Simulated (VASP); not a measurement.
# CrTe (relaxed from the zinc blende structure, space group F-43m): computed properties

Computed with PBEsol GGA, VASP's PBE PAW potentials (set 64) (plane waves; VASP).

| Quantity | Value |
|---|---|
| space group | F-43m (216) |
| cell | a = 6.132 Å, b = 6.132 Å, c = 6.132 Å, α = 90.00°, β = 90.00°, γ = 90.00° |
| volume per atom | 28.82 Å³/atom |
| band gap (over mesh and band path) | none (metal, semimetal or under 0.01 eV) |
| moment per primitive cell (one CrTe, ferromagnetic order) | 4.00 μB |
| density | 5.17 g/cm³ |

```xyz
2
Lattice="0.0000 3.0660 3.0660 3.0660 0.0000 3.0660 3.0660 3.0660 0.0000" Properties=species:S:1:pos:R:3 pbc="T T T"
Cr     6.1321     6.1321     6.1321
Te     1.5330     1.5330     1.5330
```
Starting moments (μB, in the order of the record's atoms Cr Te): 3.7 -0.1.

Unless said otherwise, spin-orbit coupling is left out, though it shifts the bands of the heavy elements here.

The structure was generated: CrTe was put into the zinc blende type (F-43m), which need not be its known phase. It was relaxed first, which changed the volume by -12 %. Symmetry was kept, so distortions that lower it aren't found.
